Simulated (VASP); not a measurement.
Data:

```
NiSi2
1.0
    0.00000     2.72557     2.72557
    2.72557     0.00000     2.72557
    2.72557     2.72557     0.00000
Si Ni
2 1
Direct
  0.25000   0.25000   0.25000
  0.75000   0.75000   0.75000
  0.00000   0.00000   0.00000
```

Method: PBE GGA, VASP's PBE PAW potentials (set 64) (plane waves; VASP). Numerical set-up: 480 eV cut-off, 10×10×10 Γ-centred mesh, first-order Methfessel-Paxton smearing of 0.10 eV, potentials Si Ni.

Each relaxation starts from this cell; other phases were not tried. The starting cell is slightly stretched: its calculated pressure is -0.63 GPa, not zero. Part of each contraction from it is therefore the release of this tension, which matters most at low applied pressure.

### Question
The cell is relaxed at 1 GPa. What happens?

### Answer
The volume per atom goes from 13.50 to 13.35 Å³ (-1.1 %), and the cell becomes a = b = c = 5.4313 Å, α = β = γ = 90.00°, space group Fm-3m.

### Question
The cell is relaxed at 15 GPa. What happens?

### Answer
The volume per atom goes from 13.50 to 12.37 Å³ (-8.4 %), and the cell becomes a = b = c = 5.295 Å, α = β = γ = 90.00°, space group Fm-3m.

Failed runs are left out, and for metals the shear rows, which the mesh's noise covers.

The compound is NiSi2 in the fluorite structure. The run is not spin-polarised, so no magnetic state was tried.
